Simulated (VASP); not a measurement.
Input:

```
CELL_PARAMETERS angstrom
      0.00000     2.10629     2.10629
      2.10629     0.00000     2.10629
      2.10629     2.10629     0.00000
ATOMIC_POSITIONS crystal
  Ni 0.00000 0.00000 0.00000
  O  0.50000 0.50000 0.50000
```

These are PBE GGA, VASP's PBE PAW potentials (set 64) (plane waves; VASP) values and carry that method's errors. Settings: 500 eV cut-off, 10×10×10 Γ-centred mesh, Gaussian smearing of 0.050 eV, potentials Ni O.

The run has a spin-polarised start. Other spin orders were not tried in this run. Real NiO is an antiferromagnetic insulator, so these values describe a ferromagnetic state, not the ground state.

Estimate the cell moment, energy per atom (σ→0), band gap (on the k-mesh) with the smallest direct gap where there is one.

```json
{
 "band gap (on the k-mesh)": "none (metal, semimetal or under 0.01 eV)",
 "cell_moment": "1.79 μB",
 "energy per atom (σ→0)": "-5.739 eV/atom"
}
```

Give the moment on each site (PAW-sphere projection).

```csv
site,moment (μB)
Ni1,1.47
O2,0.28
```

Total energies compare only between runs with the same potentials, cut-off and functional.

The structure comes from a computed database's NiO entry (Fm-3m); how it stands against other phases isn't given here. It was relaxed first.
